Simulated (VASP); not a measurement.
Method: MS2 meta-GGA, VASP's PBE PAW potentials (set 64) (plane waves; VASP 6.6.1).

A VASP calculation is set up with these files.

**INCAR**
```
METAGGA=MS2
ALGO=Normal   ! blocked Davidson
LMAXMIX=6
ISMEAR=0   ! Gaussian
LWAVE=.FALSE.
PREC=Accurate
SIGMA=0.05   ! width (eV)
LREAL=.FALSE.
LCHARG=.FALSE.
LASPH=.TRUE.   ! aspherical one-centre terms
LMIXTAU=.TRUE.
NELM=100
ENCUT=520   ! plane-wave cut-off (eV)
SYSTEM=EuS
ISIF=2   ! forces and stress, cell fixed
EDIFF=1E-7
```

**KPOINTS**
```
Automatic mesh
0
gamma
8 8 8
0 0 0
```

POSCAR:
```
EuS
1
    0.0000000000     2.9342717158     2.9342717158
    2.9342717158     0.0000000000     2.9342717158
    2.9342717158     2.9342717158     0.0000000000
Eu S
1 1
Direct
  0.0000000000   0.0000000000   0.0000000000
  0.5000000000   0.5000000000   0.5000000000
```

POTCAR, in this order: Eu_2 S (PBE.64 set). Program: vasp_std.

Output of the run:

File OSZICAR:
```
       N       E                     dE             d eps       ncg     rms          rms(c)
DAV:   1     0.721718823529E+02    0.72172E+02   -0.59464E+03   654   0.115E+03
DAV:   2    -0.337836074444E+00   -0.72510E+02   -0.68507E+02   896   0.296E+02
DAV:   3    -0.744172678389E+01   -0.71039E+01   -0.64307E+01  1072   0.698E+01
DAV:   4    -0.761805588351E+01   -0.17633E+00   -0.17576E+00  1052   0.940E+00
DAV:   5    -0.762063152783E+01   -0.25756E-02   -0.25741E-02  1022   0.102E+00    0.166E+01
DAV:   6    -0.267294705735E+01    0.49477E+01   -0.53664E+00  1008   0.305E+01    0.930E+00
DAV:   7    -0.362289805541E+01   -0.94995E+00   -0.69977E-01   998   0.969E+00    0.491E+00
DAV:   8    -0.352818035758E+01    0.94718E-01   -0.21252E-01   968   0.589E+00    0.233E+00
DAV:   9    -0.361277287652E+01   -0.84593E-01   -0.31226E-01   719   0.658E+00    0.513E-01
DAV:  10    -0.351608032049E+01    0.96693E-01   -0.35565E-01   656   0.685E+00    0.550E-01
DAV:  11    -0.354072633936E+01   -0.24646E-01   -0.11561E-02   698   0.133E+00    0.977E-02
DAV:  12    -0.354357815427E+01   -0.28518E-02   -0.52499E-04  1000   0.353E-01    0.739E-02
DAV:  13    -0.355307807051E+01   -0.94999E-02   -0.70955E-03   683   0.116E+00    0.785E-02
DAV:  14    -0.355332301208E+01   -0.24494E-03   -0.28065E-04  1028   0.189E-01    0.463E-02
DAV:  15    -0.355314737110E+01    0.17564E-03   -0.38924E-04   704   0.263E-01    0.498E-02
DAV:  16    -0.355354492170E+01   -0.39755E-03   -0.17275E-04   683   0.168E-01    0.283E-02
DAV:  17    -0.355365613713E+01   -0.11122E-03   -0.49966E-05   704   0.971E-02    0.131E-02
DAV:  18    -0.355368330688E+01   -0.27170E-04   -0.33205E-05   704   0.700E-02    0.379E-03
DAV:  19    -0.355368293746E+01    0.36943E-06   -0.63497E-06   861   0.260E-02    0.513E-03
DAV:  20    -0.355368317153E+01   -0.23408E-06   -0.48249E-06   710   0.263E-02    0.396E-03
DAV:  21    -0.355368162486E+01    0.15467E-05   -0.10811E-06   719   0.118E-02    0.298E-03
DAV:  22    -0.355368237247E+01   -0.74761E-06   -0.25674E-07   789   0.618E-03    0.197E-03
DAV:  23    -0.355368206619E+01    0.30629E-06   -0.55560E-08   457   0.258E-03    0.522E-04
DAV:  24    -0.355368232326E+01   -0.25708E-06   -0.15673E-08   415   0.278E-03    0.306E-04
DAV:  25    -0.355368250555E+01   -0.18229E-06   -0.10147E-08   400   0.114E-03    0.419E-04
DAV:  26    -0.355368235754E+01    0.14801E-06   -0.42380E-09   382   0.137E-03    0.355E-04
DAV:  27    -0.355368238363E+01   -0.26092E-07   -0.27768E-09   382   0.696E-04
   1 F= -.35536824E+01 E0= -.35536824E+01  d E =-.352490E-15
```

### OUTCAR
```
------------------------ aborting loop because EDIFF is reached ----------------------------------------
  FORCE on cell =-STRESS in cart. coord.  units (eV):
  Direction    XX          YY          ZZ          XY          YZ          ZX
  --------------------------------------------------------------------------------------
  Total       -0.5555446     -0.5555446     -0.5555446      0.0000000      0.0000000     -0.0000000
  in kB      -17.6156448    -17.6156448    -17.6156448      0.0000000      0.0000000     -0.0000000
  external PRESSURE =     -17.6156448 kB  Pullay stress =       0.0000000 kB
  volume of cell :       50.53
      direct lattice vectors                 reciprocal lattice vectors
     0.000000000  2.934271716  2.934271716    -0.170400034  0.170400034  0.170400034
     2.934271716  0.000000000  2.934271716     0.170400034 -0.170400034  0.170400034
     2.934271716  2.934271716  0.000000000     0.170400034  0.170400034 -0.170400034
 POSITION                                       TOTAL-FORCE (eV/Angst)
 -----------------------------------------------------------------------------------
      0.00000      0.00000      0.00000        -0.000000     -0.000000      0.000000
      2.93427      2.93427      2.93427         0.000000      0.000000     -0.000000
 -----------------------------------------------------------------------------------
    total drift:                                0.000000     -0.000000     -0.000000
  FREE ENERGIE OF THE ION-ELECTRON SYSTEM (eV)
  ---------------------------------------------------
  free  energy   TOTEN  =        -3.5536823836 eV

  energy  without entropy=       -3.5536823836  energy(sigma->0) =       -3.55368238
```
(Selected blocks of OUTCAR.)

The 4f electrons are frozen in the core of the lanthanide potential, so 4f levels, which can set the real gap, and their magnetism are missing.

The compound is EuS in the rock salt structure. This cell is one point of a volume scan, at 1.03 of the reference volume.
